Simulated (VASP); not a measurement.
Given:

```
La
1.0
    1.83099    -3.29605     0.00000
    1.83099     3.29605     0.00000
    0.00000     0.00000    12.32331
La
4
Direct
  0.00000   0.00000   0.50000
  0.00000   0.00000   0.00000
  0.33333   0.66667   0.25000
  0.68438   0.35104   0.75000
```

These are PBE GGA, VASP's PBE PAW potentials (set 64) (plane waves; VASP) values and carry that method's errors. Run with 400 eV cut-off, 9×9×3 Γ-centred mesh, first-order Methfessel-Paxton smearing of 0.10 eV, potentials La.

**Question.** Give the stress tensor in GPa (positive for a compressed cell).

**Answer.** 
```
 1.26   0.05   0.00
 0.05  -0.26   0.00
 0.00   0.00  -0.81
```
The pressure is its mean diagonal, 0.06 GPa.

The compound is La in the dhcp structure. The cell was not relaxed at this level.
